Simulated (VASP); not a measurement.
A 62-atom supercell of CdTe (zinc blende) holds Cd vacancy with a neighbouring Te vacancy in charge state +0. Its atoms are relaxed with PBE for each of two spin states, with total moments of 0 and 2 μB, and the energies compared are single HSE06 runs at those fixed positions. Level of theory: HSE06 screened hybrid, VASP's PBE PAW potentials (set 64) (plane waves; VASP). Numerical set-up: PREC = Normal, LREAL = Auto, ISYM = 0, EDIFF = 1E-5, 400 eV cut-off, 1×1×1 Γ-centred mesh, Gaussian smearing of 0.050 eV, potentials Cd Te.

The supercell is sampled at Γ alone, which is coarse: total energies, pressure and levels can be off, energies of defects by several tenths of an eV.

### Question
Which spin state lies lower, and by how much?

### Answer
The state with 0 μB lies lower, by 1.22 eV.

The cell is a supercell with a defect, built from CdTe (zinc blende). The cell's shape comes from a PBE relaxation.
